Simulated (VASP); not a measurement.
# CaAu2 (Cmmm) in VASP: notebook

Runs on CaAu2. Level: PBE. Tasks: single point, relaxation of cell and atoms.

Everything below comes from runs of VASP 6.6.1. Logs are shortened: lines on timing, memory, paths and dates and some standing lists are left out, and cuts for length are marked.

### 1 The cell of the first run

Symmetry: Cmmm, No. 65, orthorhombic system. Conventional cell: a = 7.460 Å, b = 10.688 Å, c = 3.803 Å, α = 90.00°, β = 90.00°, γ = 90.00°. Within 4.1 Å of Ca (site symmetry m2m) lie 8 Au at 3.03 to 3.11 Å and 5 Ca at 3.80 to 4.10 Å. Within 3.5 Å of Au (site symmetry m) lie 3 Au at 2.66 to 2.96 Å and 4 Ca at 3.03 to 3.11 Å.

The cell was built from a structure type or drawn by symmetry, and may not be a known phase.

### 2 Single point, PBE

The input, INCAR:

```
SYSTEM = CaAu2
PREC = Accurate
ENCUT = 520
EDIFF = 1E-6
ISMEAR = 0
SIGMA = 0.1
LREAL = .FALSE.
LASPH = .TRUE.
NELM = 100
ALGO = Normal
ISIF = 2
LWAVE = .FALSE.
LCHARG = .TRUE.
GGA = PE
LELF = .TRUE.
LVHAR = .TRUE.
NBANDS = 41
```

The input, KPOINTS:

```
regular mesh
0
G
  4 4 4
  0 0 0
```

The input, POSCAR:

```
CaAu2
1.0
    3.7301434843     -5.3441153528      0.0000000000
    3.7301434843      5.3441153528      0.0000000000
    0.0000000000      0.0000000000      3.8032587910
Ca Au
2 4
Direct
    0.6917992968      0.3082007032      0.5000000000
    0.3082007032      0.6917992968      0.5000000000
    0.0739768718      0.3228522510      0.0000000000
    0.3228522510      0.0739768718      0.0000000000
    0.9260231282      0.6771477490      0.0000000000
    0.6771477490      0.9260231282      0.0000000000
```

Potentials or basis: VASP PAW PBE potentials, release 64 (Ca_sv, Au).

Started as:

```sh
$ cat potpaw_PBE.64/Ca_sv/POTCAR potpaw_PBE.64/Au/POTCAR > POTCAR
$ mpirun -np 1 vasp_std > vasp.out
```

OUTCAR:

```text
SYSTEM = CaAu2
   PREC = Accurate
   ENCUT = 520
   EDIFF = 1E-6
   ISMEAR = 0
   LREAL = .FALSE.
   LASPH = .TRUE.
   NELM = 100
   ISIF = 2
   GGA = PE

 ion  position               nearest neighbor table
   1  0.692  0.308  0.500-   4 3.03   5 3.03   4 3.03   5 3.03   3 3.11   3 3.11   6 3.11   6 3.11

   2  0.308  0.692  0.500-   3 3.03   6 3.03   3 3.03   6 3.03   5 3.11   4 3.11   5 3.11   4 3.11

   3  0.074  0.323  0.000-   4 2.66   5 2.79   6 2.96   2 3.03   2 3.03   1 3.11   1 3.11
   4  0.323  0.074  0.000-   3 2.66   6 2.79   5 2.96   1 3.03   1 3.03   2 3.11   2 3.11
   5  0.926  0.677  0.000-   6 2.66   3 2.79   4 2.96   1 3.03   1 3.03   2 3.11   2 3.11
   6  0.677  0.926  0.000-   5 2.66   4 2.79   3 2.96   2 3.03   2 3.03   1 3.11   1 3.11

  LATTYP: Found a base centered orthorhombic cell.
 ALAT       =     7.4602869686
 B/A-ratio  =     1.4326835885
 C/A-ratio  =     0.5098006024

  Lattice vectors:

 A1 = (   3.7301434843,  -5.3441153528,   0.0000000000)
 A2 = (   3.7301434843,   5.3441153528,   0.0000000000)
 A3 = (   0.0000000000,   0.0000000000,   3.8032587910)

Analysis of symmetry for initial positions (statically):
=====================================================================
 Subroutine PRICEL returns:
 Original cell was already a primitive cell.

 Routine SETGRP: Setting up the symmetry group for a
 base centered orthorhombic supercell.

 Subroutine GETGRP returns: Found  8 space group operations
 (whereof  8 operations were pure point group operations)
 out of a pool of  8 trial point group operations.

The static configuration has the point symmetry D_2h.

Analysis of symmetry for dynamics (positions and initial velocities):
=====================================================================
 Subroutine PRICEL returns:
 Original cell was already a primitive cell.

 Routine SETGRP: Setting up the symmetry group for a
 base centered orthorhombic supercell.

 Subroutine GETGRP returns: Found  8 space group operations
 (whereof  8 operations were pure point group operations)
 out of a pool of  8 trial point group operations.

The dynamic configuration has the point symmetry D_2h.

 Subroutine INISYM returns: Found  8 space group operations
 (whereof  8 operations are pure point group operations),
 and found     1 'primitive' translations

[... 98 lines left out ...]
   EDIFF  = 0.1E-05   stopping-criterion for ELM
   LREAL  =      F    real-space projection
   EDIFFG = 0.1E-04   stopping-criterion for IOM
   NSW    =      0    number of steps for IOM
   IBRION =     -1    ionic relax: 0-MD 1-quasi-New 2-CG
   NFREE  =      0    steps in history (QN), initial steepest desc. (CG)
   ISIF   =      2    stress and relaxation
   ISYM   =      2    0-nonsym 1-usesym 2-fastsym
   POTIM  = 0.5000    time-step for ionic-motion
   TEBEG  =    0.0;   TEEND  =   0.0 temperature during run
   PSTRESS=    0.0 pullay stress
   NELECT =      64.0000    total number of electrons
   NUPDOWN=      -1.0000    fix difference up-down
   EMIN   =  10.00;   EMAX   =-10.00  energy-range for DOS
   EFERMI =   0.00;   METHOD = LEGACY
   ISMEAR =     0;   SIGMA  =   0.10  broadening in eV -4-tet -1-fermi 0-gaus
   EFERMI_NEDOS =   21; number of points for ismear=-14 and -15
   IALGO  =     38    algorithm
   IMIX   =      4    mixing-type and parameters
     AMIX     =   0.40;   BMIX     =  1.00
     AMIX_MAG =   1.60;   BMIX_MAG =  1.00
  volume/ion in A,a.u.               =      25.27       170.54
  Fermi-wavevector in a.u.,A,eV,Ry     =   1.228021  2.320623 20.518065  1.508035
  Thomas-Fermi vector in A             =   2.362962
   LORBIT       =      0    0 simple, 1 ext, 2 COOP (PROOUT), +10 PAW based schemes
   GGA     = PE    functional components
   LHFCALC =     F    Hartree Fock is set to
   AEXX    =    0.0000 exact exchange contribution
   IVDW    =     0    specifies the selected vdW correction
   LEPSILON=     F    determine dielectric tensor
   LRPA    =     F    only Hartree local field effects (RPA)
 non-spin polarized calculation
 Gauss-broadening in eV      SIGMA  =   0.10
  energy-cutoff  :      520.00
  volume of cell :      151.63
 maximum number of plane-waves:      4108
   NGX = 25   NGY = 25   NGZ = 15

 number of electron      63.9999995 magnetization

 Free energy of the ion-electron system (eV)
  ---------------------------------------------------
  ext. energy  EPLUGINS =         0.00000000
  ---------------------------------------------------
  free energy    TOTEN  =       -20.22832775 eV

  energy without entropy =      -20.21905365  energy(sigma->0) =      -20.22369070

 E-fermi :   4.8645     XC(G=0):  -9.9369

 val. band max:        4.8614188647   @ k =   0.0000   0.0000   0.0000
 cond. band min:       4.9116149753   @ k =   0.5000   0.0000   0.5000
 fundamental gap:      0.0501961105
 Fermi energy:         4.8645101292

 k-point     1 :       0.0000    0.0000    0.0000
  band No.  band energies     occupation
      1     -36.3147      2.00000
      2     -36.3086      2.00000
      3     -17.4016      2.00000
      4     -17.3820      2.00000
      5     -17.3653      2.00000
      6     -17.2907      2.00000
[... 913 lines left out ...]
     40       8.0266      0.00000
     41       8.7986      0.00000

------------------------ aborting loop because EDIFF is reached ----------------------------------------

  FORCE on cell =-STRESS in cart. coord.  units (eV):
  Direction    XX          YY          ZZ          XY          YZ          ZX
  --------------------------------------------------------------------------------------
  -------------------------------------------------------------------------------------
  Total        0.1729283     -0.1195263      0.0279408     -0.0000000      0.0000000      0.0000000
  in kB        1.8272140     -1.2629520      0.2952316     -0.0000000      0.0000000      0.0000000
  external PRESSURE =       0.2864979 kB  Pullay stress =       0.0000000 kB

 VOLUME and BASIS-vectors are now :
 -----------------------------------------------------------------------------
  energy-cutoff  :      520.00
  volume of cell :      151.63
      direct lattice vectors                 reciprocal lattice vectors
     3.730143484 -5.344115353  0.000000000     0.134043101 -0.093560855  0.000000000
     3.730143484  5.344115353  0.000000000     0.134043101  0.093560855  0.000000000
     0.000000000  0.000000000  3.803258791     0.000000000  0.000000000  0.262932410

 POSITION                                       TOTAL-FORCE (eV/Angst)
 -----------------------------------------------------------------------------------
      3.73014     -2.05000      1.90163        -0.000000      0.000958      0.000000
      3.73014      2.05000      1.90163        -0.000000     -0.000958     -0.000000
      1.48023      1.33002      0.00000        -0.002088     -0.029811      0.000000
      1.48023     -1.33002      0.00000        -0.002088      0.029811      0.000000
      5.98006     -1.33002      0.00000         0.002088      0.029811     -0.000000
      5.98006      1.33002      0.00000         0.002088     -0.029811     -0.000000
 -----------------------------------------------------------------------------------
    total drift:                                0.000000      0.000000     -0.000000

  FREE ENERGIE OF THE ION-ELECTRON SYSTEM (eV)
  ---------------------------------------------------
  free  energy   TOTEN  =       -20.2283277456 eV

  energy  without entropy=      -20.2190536491  energy(sigma->0) =      -20.22369070
```

stdout:

```text
POSCAR found type information on POSCAR CaAu
 POSCAR found :  2 types and       6 ions
 scaLAPACK will be used
 LDA part: xc-table for (Slater+PW92), standard interpolation
 POSCAR, INCAR and KPOINTS ok, starting setup
 FFT: planning ... GRIDC
 FFT: planning ... GRID_SOFT
 FFT: planning ... GRID
 WAVECAR not read
 entering main loop
```

Wall time 65 s (1 thread of Intel Xeon Platinum 8488C (Sapphire Rapids), shared host); peak memory 0.3 GiB.

What came out:

* Free energy: -20.2283 eV
* Pressure: 0.0 GPa
* Largest force: 0.030 eV/Å
* Band gap on the k mesh: zero (bands 32 and 33 overlap by 1.35 eV)

Forces in eV/Å, atoms in the order of the input:
```
Ca   0.000  0.001  0.000
Ca   0.000 -0.001  0.000
Au  -0.002 -0.030  0.000
Au  -0.002  0.030  0.000
Au   0.002  0.030  0.000
Au   0.002 -0.030  0.000
```

Stress tensor (GPa, compression positive):
```
 0.18  0.00  0.00
 0.00 -0.13  0.00
 0.00  0.00  0.03
```

Caveat: the k points lie up to 0.41 Å⁻¹ apart, too coarse for converged energies and pressures of a metal; spin-orbit coupling is left out, which moves the levels of the heavy elements.

### 3 Relaxation of cell and atoms, PBE

This run uses another cell than the first one, of 24.21 Å³/atom.

The input, INCAR:

```
SYSTEM = CaAu2
  PREC = Accurate
  ENCUT = 600
  EDIFF = 1E-6
  ISMEAR = 0
  SIGMA = 0.1
  LREAL = .FALSE.
  LASPH = .TRUE.
  NELM = 100
  ALGO = Normal
  ISIF = 3
  LWAVE = .FALSE.
  LCHARG = .FALSE.
  GGA = PE
  IBRION = 2
  NSW = 90
  EDIFFG = -0.04
```

The input, KPOINTS:

```
Automatic mesh
0
G
  4 4 4
  0 0 0
```

The input, POSCAR:

```
CaAu2
1.0
    2.5995285658     -4.0192612360      0.0000000000
    2.5995285658      4.0192612360      0.0000000000
    0.0000000000      0.0000000000      6.9504709363
Ca Au
2 4
Direct
    0.6666666667      0.3333333333      0.5000000000
    0.3333333333      0.6666666667      0.5000000000
    0.0833565965      0.3333565965      0.0000000000
    0.3333565965      0.0833565965      0.0000000000
    0.9166434035      0.6666434035      0.0000000000
    0.6666434035      0.9166434035      0.0000000000
```

Potentials or basis: VASP PAW PBE potentials, release 64 (Ca_sv, Au).

Started as:

```sh
$ cat potpaw_PBE.64/Ca_sv/POTCAR potpaw_PBE.64/Au/POTCAR > POTCAR
$ mpirun -np 1 vasp_std > vasp.out
```

OUTCAR:

```text
SYSTEM = CaAu2
   PREC = Accurate
   ENCUT = 600
   EDIFF = 1E-6
   ISMEAR = 0
   LREAL = .FALSE.
   LASPH = .TRUE.
   NELM = 100
   ISIF = 3
   GGA = PE
   IBRION = 2
   NSW = 90
   EDIFFG = -0.04

 ion  position               nearest neighbor table
   1  0.667  0.333  0.500-   2 2.68   2 2.92   2 2.92
   2  0.333  0.667  0.500-   1 2.68   1 2.92   1 2.92
   3  0.083  0.333  0.000-   4 2.01   5 2.06   6 2.17   5 2.96   6 3.03   4 3.29   4 3.29
   4  0.333  0.083  0.000-   3 2.01   6 2.06   5 2.17   6 2.96   5 3.03   3 3.29   3 3.29
   5  0.917  0.667  0.000-   6 2.01   3 2.06   4 2.17   3 2.96   4 3.03   6 3.29   6 3.29
   6  0.667  0.917  0.000-   5 2.01   4 2.06   3 2.17   4 2.96   3 3.03   5 3.29   5 3.29

  LATTYP: Found a base centered orthorhombic cell.
 ALAT       =     5.1990571316
 B/A-ratio  =     1.5461500554
 C/A-ratio  =     1.3368714289

  Lattice vectors:

 A1 = (   2.5995285658,  -4.0192612360,   0.0000000000)
 A2 = (   2.5995285658,   4.0192612360,   0.0000000000)
 A3 = (   0.0000000000,   0.0000000000,   6.9504709363)

Analysis of symmetry for initial positions (statically):
=====================================================================
 Subroutine PRICEL returns:
 Original cell was already a primitive cell.
[... 167 lines left out ...]

 number of electron      63.9999998 magnetization

 Free energy of the ion-electron system (eV)
  ---------------------------------------------------
  ext. energy  EPLUGINS =         0.00000000
  ---------------------------------------------------
  free energy    TOTEN  =         7.62222602 eV

  energy without entropy =        7.64742300  energy(sigma->0) =        7.63482451

------------------------ aborting loop because EDIFF is reached ----------------------------------------

  FORCE on cell =-STRESS in cart. coord.  units (eV):
  Direction    XX          YY          ZZ          XY          YZ          ZX
  --------------------------------------------------------------------------------------
  -------------------------------------------------------------------------------------
  Total       61.1618488    173.0477361     -7.4246723      0.0000000      0.0000000      0.0000000
  in kB      674.6928868   1908.9363523    -81.9035669      0.0000000      0.0000000      0.0000000
  external PRESSURE =     833.9085574 kB  Pullay stress =       0.0000000 kB
[... 2708 lines left out ...]
     37       6.8883      0.00000
     38       7.9387      0.00000

[... ionic steps 4 to 41 ...]

--------------------------------------- Ionic step       42  -------------------------------------------

 number of electron      63.9999992 magnetization

------------------------ aborting loop because EDIFF is reached ----------------------------------------
[... 75 lines left out ...]
--------------------------------------- Ionic step       44  -------------------------------------------

 number of electron      63.9999990 magnetization

 Free energy of the ion-electron system (eV)
  ---------------------------------------------------
  ext. energy  EPLUGINS =         0.00000000
  ---------------------------------------------------
  free energy    TOTEN  =       -20.17455848 eV

  energy without entropy =      -20.16460970  energy(sigma->0) =      -20.16958409

 E-fermi :   4.8585     XC(G=0):  -9.9229

 val. band max:        4.7868232109   @ k =   0.5000   0.2500   0.2500
 cond. band min:       4.8758493167   @ k =   0.5000   0.0000   0.5000
 fundamental gap:      0.0890261058
 Fermi energy:         4.8585153663
[... 892 lines left out ...]
  FREE ENERGIE OF THE ION-ELECTRON SYSTEM (eV)
  ---------------------------------------------------
  free  energy   TOTEN  =       -20.1745584795 eV

  energy  without entropy=      -20.1646097020  energy(sigma->0) =      -20.16958409

 reached required accuracy - stopping structural energy minimisation
```

OSZICAR:

```text
N       E                     dE             d eps       ncg     rms          rms(c)
DAV:   1     0.584714224216E+03    0.58471E+03   -0.34871E+04  1596   0.181E+03
[... 538 lines left out ...]
DAV:   2    -0.201759267973E+02    0.47631E-02   -0.24877E-02  1928   0.952E-01    0.228E-01
DAV:   3    -0.201747850171E+02    0.11418E-02   -0.18441E-03  2012   0.230E-01    0.112E-01
DAV:   4    -0.201745370357E+02    0.24798E-03   -0.87608E-04  2296   0.147E-01    0.459E-02
DAV:   5    -0.201745514425E+02   -0.14407E-04   -0.14464E-04  2186   0.486E-02    0.211E-02
DAV:   6    -0.201745569095E+02   -0.54670E-05   -0.16619E-05  1992   0.185E-02    0.836E-03
DAV:   7    -0.201745585013E+02   -0.15918E-05   -0.34486E-06  1580   0.975E-03    0.127E-03
DAV:   8    -0.201745584795E+02    0.21780E-07   -0.20572E-07   870   0.301E-03
  44 F= -.20174558E+02 E0= -.20169584E+02  d E =-.131182E-02
```

It took 49 min on 1 thread of Intel Xeon Platinum 8488C (Sapphire Rapids), shared host; peak memory 0.37 GiB.

What came out:

| Quantity | Value |
| --- | --- |
| Free energy | -20.1746 eV |
| Relaxed volume | 25.32 Å³/atom |
| Relaxed cell | a = 6.505 Å, b = 6.505 Å, c = 3.825 Å, α = 90.00°, β = 90.00°, γ = 110.19° |
| Space group after relaxing (to 0.1 Å) | Cmmm (No. 65) |
| Pressure after relaxing | 0.0 GPa |
| Largest force after relaxing | 0.039 eV/Å |
| Band gap on the k mesh | zero (bands 32 and 33 overlap by 1.34 eV) |

Forces on the atoms (eV/Å):
```
Ca   0.000  0.039  0.000
Ca   0.000 -0.039  0.000
Au  -0.005  0.005  0.000
Au  -0.005 -0.005  0.000
Au   0.005 -0.005  0.000
Au   0.005  0.005  0.000
```

Final structure:
```
Ca Au
1.0
     3.72233   -5.33506    0.00000
     3.72233    5.33506    0.00000
     0.00000    0.00000    3.82520
Ca Au
2 4
Cartesian
  3.7223 -2.0733 1.9126
  3.7223 2.0733 1.9126
  1.4874 1.3248 0.0000
  1.4874 -1.3248 0.0000
  5.9573 -1.3248 0.0000
  5.9573 1.3248 0.0000
```

Levels at points of the mesh, in eV from the Fermi level:
```tsv
k point	band 30	band 31	band 32	band 33	band 34	band 35
(0.00, 0.00, 0.00)	-2.25	-2.02	-0.49	0.03	0.43	1.75
(0.50, 0.00, 0.00)	-2.91	-1.99	-1.28	1.19	1.67	2.66
(0.50, 0.50, 0.00)	-2.54	-2.48	-1.90	1.35	2.00	2.25
(0.00, 0.00, 0.50)	-1.98	-1.87	-1.16	0.34	1.04	1.20
(0.50, 0.00, 0.50)	-2.69	-0.84	-0.68	-0.39	0.02	1.75
(0.50, 0.50, 0.50)	-2.48	-2.29	0.17	0.25	0.31	0.65
```

Caveat: a cell axis changed by over 15 % at a fixed basis, so the end point is rough; spin-orbit coupling is left out, which moves the levels of the heavy elements.
